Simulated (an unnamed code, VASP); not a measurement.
# Cross-check of TiTe2 between VASP and the unnamed code, part 2 of 2

One calculation is typed for both programs; each brings its own data sets. How far apart do they land? The cell is taken from a series of runs on this material, whose earlier steps may have relaxed, scaled, displaced or heated it; both programs get it as it stands.

VASP 6.6.1 and the unnamed code.

So far: Set-up; VASP: zone-centre phonons, PBE, pair 1.

## 3. The unnamed code: zone-centre phonons, PBE, pair 1

Level of this step: the unnamed code beside VASP: Kohn-Sham DFT, plane waves, PBE (unnamed code).

The unnamed code runs on its PAW soft_1 files.

The same cell, functional, mesh and smearing now go to the unnamed code, which takes its cutoff from its data sets.

input.yaml

```yaml
crystal:
  lattice:
    - [3.8666075413, 0.0, 0.0]
    - [-1.9333037706, 3.2510488906, 0.0]
    - [0.0, 0.0, 30.424]
  atoms:
    - { symbol: Ti, position: [0.0, 0.0, 0.328687878] }
    - { symbol: Te, position: [0.3357516009, 0.6715032018, 0.3851292806] }
    - { symbol: Te, position: [0.6642483991, 0.3284967982, 0.2722464754] }
  periodic: [true, true, false]
kpoints:
  mp_grid: { grid: [12, 12, 1] }
hamiltonian:
  xc: pbe
  pseudopotentials: { kind: paw, paw: { folder: soft_1 } }
scf:
  occupations: { method: methfessel_paxton, width: 0.2 }
output:
  eigenvalues: true
phonons:
  method: dfpt
```

On the command line:

```
$ dft run input.yaml --threads 8 --pin off --max-ram 16384MiB --backend cpu --events-out ev --progress --plain --runs-dir out
```

Numbers of over 12 decimals in the logs are rounded to 6 here.

The program printed:

```text
Warning: crystal.symmetry: narrowed to the stabiliser of the run's FFT grids — unitary ops 4 → 2. A phonons.method: dfpt run fills in the rows of the dynamical matrix that it does not solve by its symmetry operations, which is exact only for operations that map its FFT grids onto themselves: filled in by any other, the frequencies could depend on the order in which like atoms are typed, or, by more than the grids' own error, on where the crystal sits among the grids' points. Excluded: 2 operations. The run can therefore solve more perturbations, solve them on more k-points, or both, and cost more. [rest of the remark cut]
Engine: dft, x86_64-unknown-linux-gnu
Pseudopotentials: kind: paw
Pseudopotential: Ti, paw, valence charge 12, recommended cutoff 420 eV (normal), soft_1/Ti.paw
Pseudopotential: Te, paw, valence charge 16, recommended cutoff 420 eV (normal), soft_1/Te.paw
Functional definition: PBE
  parameter kappa = 0.804
  parameter beta = 0.066725
  exchange = pbe_x(kappa = kappa, mu = beta*pi^2/3)
  correlation = pbe_c(beta = beta)
Crystal: 3 atoms, lattice volume = 382.446 Å³
Basis set: ecut = 420 eV, 7485 PW (Γ), exchange–correlation on 54×54×432 points (8 copies of the dense FFT grid, shifted against one another)
Bands: 27, of which v1, the nominal top of the filled ones, is band 22 counted from 1 (21 counted from 0)
Symmetry: 4 space group operations
k-points: 43 of 144 (irreducible under 2 space group operations, time reversal used)
Non-local potential: Ti, projectors of the file, l = 0: 3, l = 1: 2, l = 2: 3, l = 3: 1
Non-local potential: Te, projectors of the file, l = 0: 2, l = 1: 2, l = 2: 2, l = 3: 1
PAW form: soft (Blöchl's): semilocal exchange-correlation on the pseudo side does not see the compensation charge
PAW one-centre angular grid: Ti, 590 points (default); XC on 64 Gauss nodes
PAW one-centre angular grid: Te, 590 points (default); XC on 64 Gauss nodes
Initial density: superposition of atomic densities (neutral atoms: chi_scale 0, normalization atom)
Initial wavefunctions: pseudopotential atomic-orbital guess
Functional: x = pbe(κ = 0.804, μ = 0.219515), c = pbe(β = 0.066725)
iter 1 solved again at ethr=2.83e-3 eV; its pass at ethr=3.10e-3 eV (dr2=1.25e0 eV) is discarded
SCF iter   1: F=—  HF=-16462.110998 eV  |F-HF|=—  |Δ(HF+E_count)|=         —  Δρ=1.38e-2  dr2=1.24e0  ethr=2.83e-3  ⟨swp⟩=1.4  Hψ=9104  notcnv=0
preconditioner: auto → LDOS  [metal: Δε(μ)=0.016 eV  Ē_g=6.168 eV  σ=0.200 eV  W_gap=0.07  n_scr=30 (ndim 8)  ℏωp=7.6 eV  f_vac=0.745  D(μ)=1.08/eV (n_scr^D=6)  β→1.0]
SCF iter   2: F=—  HF=-16462.368513 eV  |F-HF|=—  |Δ(HF+E_count)|=   2.58e-1  S|Δr|=    0.00e0  Δρ=1.08e-2  dr2=2.81e0  ethr=2.82e-3  ⟨swp⟩=4.6  Hψ=3076  notcnv=0
SCF iter   3: F=—  HF=-16461.847490 eV  |F-HF|=—  |Δ(HF+E_count)|=   5.21e-1  S|Δr|=    0.00e0  Δρ=3.89e-3  dr2=1.47e-1  ethr=2.82e-3  ⟨swp⟩=4.0  Hψ=2938  notcnv=0
SCF iter   4: F=—  HF=-16461.839299 eV  |F-HF|=—  |Δ(HF+E_count)|=   8.19e-3  S|Δr|=    0.00e0  Δρ=2.02e-3  dr2=2.46e-2  ethr=3.33e-4  ⟨swp⟩=2.4  Hψ=1743  notcnv=0
SCF iter   5: F=—  HF=-16461.836002 eV  |F-HF|=—  |Δ(HF+E_count)|=   3.30e-3  S|Δr|=    0.00e0  Δρ=4.93e-4  dr2=1.25e-3  ethr=5.59e-5  ⟨swp⟩=2.5  Hψ=1556  notcnv=0
SCF iter   6: F=—  HF=-16461.835854 eV  |F-HF|=—  |Δ(HF+E_count)|=   1.48e-4  S|Δr|=    0.00e0  Δρ=1.04e-4  dr2=6.34e-5  ethr=2.85e-6  ⟨swp⟩=3.2  Hψ=2370  notcnv=0
SCF iter   7: F=—  HF=-16461.835871 eV  |F-HF|=—  |Δ(HF+E_count)|=   1.66e-5  S|Δr|=    0.00e0  Δρ=2.23e-5  dr2=1.93e-6  ethr=1.44e-7  ⟨swp⟩=2.7  Hψ=2262  notcnv=0
SCF iter   8: F=—  HF=-16461.835941 eV  |F-HF|=—  |Δ(HF+E_count)|=   7.05e-5  S|Δr|=    0.00e0  Δρ=4.78e-6  dr2=2.69e-7  ethr=4.38e-9  ⟨swp⟩=3.6  Hψ=2505  notcnv=0
SCF iter   9: F=—  HF=-16461.835942 eV  |F-HF|=—  |Δ(HF+E_count)|=   1.19e-7  S|Δr|=    0.00e0  Δρ=5.95e-7  dr2=3.58e-9  ethr=6.10e-10  ⟨swp⟩=2.0  Hψ=1439  notcnv=0
SCF iter  10: F=—  HF=-16461.835942 eV  |F-HF|=—  |Δ(HF+E_count)|=   9.11e-9  S|Δr|=    0.00e0  Δρ=1.70e-7  dr2=2.44e-10  ethr=8.14e-12  ⟨swp⟩=3.7  Hψ=2625  notcnv=0
SCF iter  11: F=—  HF=-16461.835942 eV  |F-HF|=—  |Δ(HF+E_count)|=  2.69e-10  S|Δr|=    0.00e0  Δρ=5.15e-8  dr2=1.37e-11  ethr=1.00e-12  ⟨swp⟩=3.5  Hψ=2372  notcnv=0
SCF iter  12: F=-16461.835942 eV  HF=-16461.835942 eV  |F-HF|=7.28e-11  |Δ(HF+E_count)|=   1.73e-9  S|Δr|=    0.00e0  Δρ=1.34e-8  dr2=1.14e-12  ethr=1.00e-12  ⟨swp⟩=13.7  Hψ=8243  notcnv=0
SCF 1 converged in 12 iterations: F = -16461.835942 eV  dr2 = 1.14e-12
  greatest PAW one-centre occupation: 0.999 electrons in one spin orbital (limit 2), on the Ti atom at site 0 (counted from 0), in its partial waves of l = 0
DFPT response loops at Γ: preconditioner auto → none (partly filled bands, converged f_vac=0.752); β = 0.50; Broyden in place of MSR1
SCF converged after 12 iterations
Stability not checked: this state was not tested for a lower state beside it, because cold or Methfessel-Paxton smearing, or corrected tetrahedra, fill the levels in a way that the test cannot read (fill_not_monotonic; see scf.lower_state_search)
Free energy (F): -16461.835942 eV
Harris-Foulkes:  -16461.835942 eV  (|F-HF|=7.28e-11)
Internal energy: -16461.839554 eV  (E = F + TS)
E sigma→0 (E₀):  -16461.836845 eV
Entropy (-TS):   0.003612 eV (1.204 meV/atom)
Fermi energy:    -4.892541 eV
--- Per-component energies (eV) ---
  E_band       = -1330.217749
  E_kinetic    = 622.416114
  E_local      = -85311.055538  (includes V_loc(G=0)·N_el)
  E_nonlocal   = 193.121876
  E_hartree    = 42240.201273
  E_xc         = -359.856404
  E_vxc        = -347.672437  (∫ρ·V_xc dr)
  E_paw        = -10385.648069  (= ΣΔE_a)
  E_vpaw       = -967.430330  (= ΣTr[D̂ρ^β])
  E_aug_tail   = 0.000105  (compensation charges beyond the density's cutoff)
  E_ewald      = 36538.981089
  E_smearing   = 0.003612  (= −TS)
  E_closure    = 0.000000  (closes the sum)
  Σ components = -16461.835942   (vs F -16461.835942, Δ=0.00e0)
--- Band table (eV; the first three rows and the last of 43) ---
  k-point 0: bands = [... 18 lower, -6.3903, -6.1673, -4.5742, -4.4802, -4.3479, -4.0195, -3.8044, -1.6814, ... 1 higher]
  k-point 1: bands = [... 18 lower, -6.5396, -5.8719, -4.9213, -4.8492, -4.4127, -3.8196, -3.7885, -2.0256, ... 1 higher]
  k-point 2: bands = [... 18 lower, -6.5310, -6.0211, -5.6591, -5.2629, -4.5065, -3.7145, -3.6322, -2.6002, ... 1 higher]
  k-point 42: bands = [... 18 lower, -7.5608, -7.1666, -7.0733, -6.4367, -4.0527, -3.7883, -3.7289, -2.9065, ... 1 higher]
--- Phonons (Γ-DFPT): 9 representative perturbations + reference, on 43 of 144 k-points (Σ response iterations 42) ---
  ASR residual: 5.856e-5 → 0.000e0 eV/Å²; symmetrization residual: 2.509e-5 eV/Å²
  The last average, over the group as it would stand without the narrowing to the FFT grids, took up to 5.000e-6 eV/Å² of the zone centre's force constants
  ASR residual per site (eV/Å²): 5.86e-5 2.94e-5 2.72e-5
  Γ frequencies (cm⁻¹): 0.00 0.00 0.00 92.04 92.64 131.90 139.90 144.10 252.29
  non-analytic LO–TO correction: not included (Born effective charges unavailable; polar crystals: no LO–TO splitting at Γ)
```

The job ended after 27 s (8 threads of AMD EPYC 9B45 (Zen 5), shared host; peak memory 2.1 GiB).

The column dr2 measures how far the density is from self-consistency, as an energy; F and HF (Harris–Foulkes) agree once it is small.

## 4. Comparison

Known differences besides the potentials themselves: the unnamed code cuts the interaction across the vacuum, VASP repeats the sheet without a dipole correction; the data sets hold 44 valence electrons in the unnamed code (on its PAW soft_1 files) and 24 in VASP; the cutoff is 420 eV in the unnamed code and 500 eV in VASP. Total energies have different zeros and are not compared.

Both answers:

```
             quantity  unnamed  VASP  difference
optical mode 1 (cm⁻¹)    92.0   92.3     -0.27 %
optical mode 2 (cm⁻¹)    92.6   92.6     +0.04 %
optical mode 3 (cm⁻¹)   131.9  131.8     +0.09 %
optical mode 4 (cm⁻¹)   139.9  140.3     -0.30 %
optical mode 5 (cm⁻¹)   144.1  146.0     -1.27 %
optical mode 6 (cm⁻¹)   252.3  252.2     +0.03 %
```

Modes are paired by rising frequency, not by their patterns, so a pair may set unlike modes beside each other; they are those without the splitting of longitudinal modes. Where the cell holds vacuum, a pressure given here is an average over it and none of the material.

## 5. The unnamed code: zone-centre phonons, PBE, pair 2

Second derivatives magnify differences that forces hide, and they need a tight electronic threshold.

The cell is taken from a series of runs on this material, whose earlier steps may have relaxed, scaled, displaced or heated it; both programs get it as it stands.

input.yaml, the sections that differ from step 3:

```yaml
crystal:
  lattice:
    - [3.7539879042, 0.0, 0.0]
    - [-1.8769939521, 3.3485803573, 0.0]
    - [0.0, 0.0, 30.424]
  atoms:
    - { symbol: Ti, position: [0.0, 0.0, 0.328687878] }
    - { symbol: Te, position: [0.3311037806, 0.6622075612, 0.3851322293] }
    - { symbol: Te, position: [0.6688962194, 0.3377924388, 0.2722435267] }
  periodic: [true, true, false]
# kpoints, hamiltonian, scf, output, phonons: as in step 3
```

The program printed:

```text
[...]
Crystal: 3 atoms, lattice volume = 382.446 Å³
Basis set: ecut = 420 eV, 7505 PW (Γ), exchange–correlation on 54×54×432 points (8 copies of the dense FFT grid, shifted against one another)
Bands: 27, of which v1, the nominal top of the filled ones, is band 22 counted from 1 (21 counted from 0)
Symmetry: 4 space group operations
[...]
k-point 2: bands = [... 18 lower, -6.3463, -6.1899, -5.7389, -5.0227, -4.5847, -3.6971, -3.5027, -2.6871, ... 1 higher]
  k-point 42: bands = [... 18 lower, -7.4882, -7.0947, -7.0754, -6.4715, -4.1090, -3.8374, -3.5621, -2.9674, ... 1 higher]
[...]
ASR residual: 1.217e-4 → 0.000e0 eV/Å²; symmetrization residual: 2.880e-5 eV/Å²
[...]
ASR residual per site (eV/Å²): 1.22e-4 2.19e-5 2.56e-5
  Γ frequencies (cm⁻¹): 0.00 0.00 0.00 91.99 92.59 131.79 140.08 143.51 252.22
[...]
[key lines of the parts left out:]
SCF converged after 12 iterations
Free energy (F): -16461.835868 eV
Fermi energy:    -4.891512 eV
```

Wall time 29 s (8 threads of AMD EPYC 9B45 (Zen 5), shared host); peak memory 2.1 GiB.

## 6. VASP: zone-centre phonons, PBE, pair 2

The same cell, functional, mesh and smearing now go to VASP, with its own data sets.

INCAR

```
SYSTEM = TiTe2
PREC = Accurate
ENCUT = 500
EDIFF = 1E-08
NELM = 120
ISMEAR = 1
SIGMA = 0.2
LREAL = .FALSE.
ALGO = Normal
GGA = PE
NBANDS = 18
LASPH = .TRUE.
LORBIT = 11
LWAVE = .FALSE.
LCHARG = .FALSE.
ISIF = 2
IBRION = 8
GGA_COMPAT = .FALSE.
NELMDL = -8
KPAR = 2
```

POSCAR

```
TiTe2
1.0
    3.7539879042      0.0000000000      0.0000000000
   -1.8769939521      3.3485803573      0.0000000000
    0.0000000000      0.0000000000     30.4240000000
Ti Te
1 2
Direct
    0.0000000000      0.0000000000      0.3286878780
    0.3311037806      0.6622075612      0.3851322293
    0.6688962194      0.3377924388      0.2722435267
```

KPOINTS

```
Automatic mesh
0
Gamma
12 12 1
0 0 0
```

The projector-augmented-wave data sets are Ti_sv and Te (PBE family, release 64).

On the command line:

```
$ mpirun -np 2 vasp_std
```

The program printed:

```text
[... set-up lines as in an earlier step ...]
 entering main loop
       N       E                     dE             d eps       ncg     rms          rms(c)
DAV:   1     0.150906122980E+03    0.15091E+03   -0.98828E+03  1892   0.935E+02
DAV:   2     0.178177400741E+01   -0.14912E+03   -0.14616E+03  2052   0.221E+02
DAV:   3    -0.174773214838E+02   -0.19259E+02   -0.19162E+02  2828   0.719E+01
DAV:   4    -0.185632094852E+02   -0.10859E+01   -0.10816E+01  2130   0.169E+01
[...]
DAV:  31    -0.161717136501E+02   -0.28120E-07    0.53238E-10  1220   0.955E-05    0.652E-05
DAV:  32    -0.161717136700E+02   -0.19862E-07    0.58371E-10  1122   0.709E-05    0.169E-05
DAV:  33    -0.161717136759E+02   -0.59067E-08    0.73862E-10   996   0.318E-05
   1 F= -.16171714E+02 E0= -.16172744E+02  d E =0.308952E-02
 Linear response reoptimize wavefunctions to high precision
DAV:   1    -0.161717136795E+02   -0.35716E-08    0.75192E-10  1258   0.193E-05
DAV:   2    -0.161717136795E+02   -0.25466E-10    0.76731E-10   988   0.873E-06
 Linear response DOF=           6
 Linear response progress:
[...]
RMM:  13    -0.424153042516E-01   -0.16994E-07   -0.36892E-07  4183   0.186E-04    0.116E-05
RMM:  14    -0.424153248124E-01   -0.20561E-07    0.11642E-07  4009   0.105E-04    0.754E-06
RMM:  15    -0.424153180408E-01    0.67716E-08   -0.71185E-08  4081   0.608E-05    0.324E-06
 first order change of Fermi-energy   0.11286E-02
 force on displaced ion       2 direction 2 :  -0.000  -2.779   0.186
 Linear response progress:
  Degree of freedom:   6/  6
       N       E                     dE             d eps       ncg     rms          rms(c)
RMM:   1    -0.809401004032E-01   -0.80940E-01    0.34821E-02  3702   0.120E+00
RMM:   2    -0.793141963696E-01    0.16259E-02   -0.47940E-03  3355   0.356E-01    0.114E-01
RMM:   3    -0.795145376233E-01   -0.20034E-03   -0.88987E-04  3068   0.207E-01    0.115E-01
RMM:   4    -0.794213730905E-01    0.93165E-04   -0.40449E-04  3013   0.157E-01    0.498E-02
[...]
RMM:  16    -0.794894172540E-01   -0.96590E-07   -0.18585E-08  3780   0.925E-05    0.325E-05
RMM:  17    -0.794894765687E-01   -0.59315E-07   -0.47032E-08  3586   0.769E-05    0.123E-05
RMM:  18    -0.794894681671E-01    0.84016E-08   -0.47156E-08  3824   0.409E-05    0.658E-06
 first order change of Fermi-energy   0.18663E+00
 force on displaced ion       2 direction 3 :   0.000   0.197  -6.420
 Linear response finished
```

Hardware: 2 MPI ranks of AMD EPYC 9R45 (Zen 5), shared host.

OUTCAR, selected parts (step 6):

```text
  Total       -0.2411052     -1.0133711      0.0173250      0.0000000     -0.0015700      0.0000000
  in kB       -1.0100600     -4.2453080      0.0725796      0.0000000     -0.0065773      0.0000000
  external PRESSURE =      -1.7275961 kB  Pullay stress =       0.0000000 kB

 POSITION                                       TOTAL-FORCE (eV/Angst)
 -----------------------------------------------------------------------------------
      0.00000      0.00000     10.00000         0.000000     -0.000000      0.000000
      0.00000      2.21746     11.71726        -0.000000     -0.000598      0.008706
      1.87699      1.13113      8.28274         0.000000      0.000598     -0.008706
 -----------------------------------------------------------------------------------
    total drift:                                0.000000      0.000002     -0.000030

[... 1 part as in an earlier step ...]

[... 1 further part left out ...]
```

## 7. Comparison

What differs besides the data sets and the points named for the pairs above, as far as they apply: the data sets hold 44 valence electrons in the unnamed code (on its PAW soft_1 files) and 24 in VASP. Total energies have different zeros and are not compared.

The two programs side by side:

```
             quantity  unnamed  VASP  difference
optical mode 1 (cm⁻¹)    92.0   92.0     -0.02 %
optical mode 2 (cm⁻¹)    92.6   92.9     -0.34 %
optical mode 3 (cm⁻¹)   131.8  131.7     +0.04 %
optical mode 4 (cm⁻¹)   140.1  140.4     -0.25 %
optical mode 5 (cm⁻¹)   143.5  144.7     -0.81 %
optical mode 6 (cm⁻¹)   252.2  252.1     +0.06 %
```

Modes are paired by rising frequency, not by their patterns, so a pair may set unlike modes beside each other; they are those without the splitting of longitudinal modes. Where the cell holds vacuum, a pressure given here is an average over it and none of the material.

## 8. Summary of results

| Quantity | Value |
| --- | --- |
| r.m.s. difference of the optical zone-centre modes, each program's sorted by frequency (zone-centre phonons, PBE, pair 1) | 0.79 cm⁻¹ |
| difference in optical mode 5 (zone-centre phonons, PBE, pair 1) | -1.3 % |
| r.m.s. difference of the optical zone-centre modes, each program's sorted by frequency (zone-centre phonons, PBE, pair 2) | 0.52 cm⁻¹ |
| difference in optical mode 5 (zone-centre phonons, PBE, pair 2) | -0.8 % |

The r.m.s. difference of the optical zone-centre modes, each program's sorted by frequency is 0.79 cm⁻¹ (zone-centre phonons, PBE, pair 1). The data sets hold unlike numbers of valence electrons (44 in the unnamed code and 24 in VASP), so part of the differences may come from the potentials. Among the rows given in per cent, the largest difference of the zone-centre phonons, PBE, pair 1 pair is in optical mode 5, -1.3 %. Among the rows given in per cent, the largest difference of the zone-centre phonons, PBE, pair 2 pair is in optical mode 5, -0.8 %. How closely two codes agree says nothing of how well the functional describes the real material.

[Lines on the potential files, build, host, timing and source positions are cut from VASP's logs without a mark.]

[Logs are printed without paths, hosts, clocks, repeated set-up lines and the standing remarks that a program may print on its own settings, such as how far it seeks lower states.]

[Hosts, paths, dates, database ids (printed as entryN), source tags and the programs' standing remarks are cut or masked in the printed files.]

[VASP runs that did not converge can be left out without a line of their own.]
